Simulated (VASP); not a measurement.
All values below come from LDA (Ceperley-Alder, Perdew-Zunger), VASP's LDA PAW potentials (set 64) (plane waves; VASP).

The input files of a VASP run:

INCAR:
```
ALGO  =  Normal
EDIFF  =  1E-6
ENCUT  =  300
ISIF  =  2
ISMEAR  =  -1
ISPIN  =  2
LASPH  =  .True.
LCHARG  =  .False.
LMAXMIX  =  4
LORBIT  =  11
LREAL  =  .False.
LWAVE  =  .False.
NELM  =  100
PREC  =  Accurate
SIGMA  =  0.136
SYSTEM  =  Co3(SnS)2
```

**POSCAR**
```
Co3(SnS)2
1
    2.6811800000     1.5479800000     4.3391570000
   -2.6811800000     1.5479800000     4.3391570000
    0.0000000000    -3.0959600000     4.3391570000
Co Sn S
3 2 2
Direct
  0.5000000000   0.0000000000   0.0000000000
  0.0000000000   0.5000000000   0.0000000000
  0.0000000000   0.0000000000   0.5000000000
  0.5000000000   0.5000000000   0.5000000000
  0.0000000000   0.0000000000   0.0000000000
  0.7195360000   0.7195360000   0.7195360000
  0.2804640000   0.2804640000   0.2804640000
```

KPOINTS:
```
Automatic mesh
0
Gamma
4 4 4
0 0 0
```

POTCAR, in this order: Co Sn_d S (LDA.64 set). Program: vasp_std. The INCAR's line for the spin-polarised start is left out here.

The run wrote:

### OSZICAR
```
       N       E                     dE             d eps       ncg     rms          rms(c)
DAV:   1     0.542947950477E+03    0.54295E+03   -0.21056E+04  2392   0.151E+03
DAV:   2     0.347489079850E+02   -0.50820E+03   -0.48457E+03  2340   0.423E+02
DAV:   3    -0.434470243718E+02   -0.78196E+02   -0.75008E+02  2569   0.162E+02
DAV:   4    -0.476678450635E+02   -0.42208E+01   -0.41714E+01  2708   0.408E+01
DAV:   5    -0.478006629567E+02   -0.13282E+00   -0.13273E+00  3065   0.674E+00    0.263E+01
DAV:   6    -0.555902087689E+02   -0.77895E+01   -0.50579E+01  2749   0.766E+01    0.300E+01
DAV:   7    -0.460970969265E+02    0.94931E+01   -0.24629E+01  2707   0.658E+01    0.816E+00
DAV:   8    -0.462918944990E+02   -0.19480E+00   -0.31941E+00  2838   0.902E+00    0.383E+00
DAV:   9    -0.462414363732E+02    0.50458E-01   -0.39441E-01  2748   0.598E+00    0.168E+00
DAV:  10    -0.462401382546E+02    0.12981E-02   -0.38000E-02  2864   0.117E+00    0.737E-01
DAV:  11    -0.462386869203E+02    0.14513E-02   -0.48495E-03  2923   0.489E-01    0.351E-01
DAV:  12    -0.462385120837E+02    0.17484E-03   -0.89866E-04  3264   0.254E-01    0.147E-01
DAV:  13    -0.462385109162E+02    0.11674E-05   -0.12540E-04  3017   0.994E-02    0.613E-02
DAV:  14    -0.462385059160E+02    0.50003E-05   -0.23594E-05  3224   0.476E-02    0.297E-02
DAV:  15    -0.462385057824E+02    0.13357E-06   -0.59558E-06  2532   0.178E-02
   1 F= -.46238506E+02 E0= -.46099365E+02  d E =-.278281E+00  mag=     0.0019
```

OUTCAR:
```
------------------------ aborting loop because EDIFF is reached ----------------------------------------
  FORCE on cell =-STRESS in cart. coord.  units (eV):
  Direction    XX          YY          ZZ          XY          YZ          ZX
  --------------------------------------------------------------------------------------
  Total       -5.0802139     -5.0802140     -4.4968688      0.0000000      0.0000000      0.0000000
  in kB      -75.3259563    -75.3259568    -66.6765112      0.0000000      0.0000000      0.0000000
  external PRESSURE =     -72.4428081 kB  Pullay stress =       0.0000000 kB
  volume of cell :      108.06
      direct lattice vectors                 reciprocal lattice vectors
     2.681180000  1.547980000  4.339157000     0.186485055  0.107667196  0.076819837
    -2.681180000  1.547980000  4.339157000    -0.186485055  0.107667196  0.076819837
     0.000000000 -3.095960000  4.339157000     0.000000000 -0.215334393  0.076819837
 POSITION                                       TOTAL-FORCE (eV/Angst)
 -----------------------------------------------------------------------------------
      1.34059      0.77399      2.16958         0.000000     -0.000000      0.000000
     -1.34059      0.77399      2.16958         0.000000     -0.000000      0.000000
      0.00000     -1.54798      2.16958         0.000000     -0.000000      0.000000
      0.00000      0.00000      6.50874        -0.000000     -0.000000      0.000000
      0.00000      0.00000      0.00000        -0.000000     -0.000000      0.000000
      0.00000      0.00000      9.36654         0.000000      0.000000      0.286516
      0.00000      0.00000      3.65093         0.000000     -0.000000     -0.286516
 -----------------------------------------------------------------------------------
    total drift:                                0.000000     -0.000000      0.000000
  FREE ENERGIE OF THE ION-ELECTRON SYSTEM (eV)
  ---------------------------------------------------
  free  energy   TOTEN  =       -46.2385057824 eV

  energy  without entropy=      -45.9602248154  energy(sigma->0) =      -46.09936530

 total charge

# of ion       s       p       d       tot
------------------------------------------
    1        0.412   0.547   7.513   8.473
    2        0.412   0.547   7.513   8.473
    3        0.412   0.547   7.513   8.473
    4        1.189   1.053  10.035  12.278
    5        1.184   1.050  10.030  12.264
    6        1.341   2.349   0.000   3.690
    7        1.341   2.349   0.000   3.690
--------------------------------------------------
tot          6.293   8.442  42.605  57.340

 magnetization (x)

# of ion       s       p       d       tot
------------------------------------------
    1        0.000  -0.000   0.001   0.001
    2        0.000  -0.000   0.001   0.001
    3        0.000  -0.000   0.001   0.001
    4        0.000  -0.000  -0.000  -0.000
    5        0.000  -0.000  -0.000  -0.000
    6        0.000   0.000   0.000   0.000
    7        0.000   0.000   0.000   0.000
--------------------------------------------------
tot          0.000  -0.000   0.002   0.002
```
(Selected blocks of OUTCAR.)

At this cut-off the stress carries a Pulay error, which pulls relaxed volumes low. The run has a spin-polarised start. The moments vanished, so all values are for a non-magnetic state, whereas real Co3Sn2S2 is a ferromagnet at low temperature. The wide Fermi smearing (0.136 eV) and the coarse k-mesh may have quenched the moment. Other spin orders were not tried in this run.

The structure comes from a computed database's Co3Sn2S2 entry (R-3m); how it stands against other phases isn't given here. The cell was not relaxed at this level. The k-mesh is coarse (spacing up to 0.36 per Å, 2π included), so the numbers may not be converged in it.
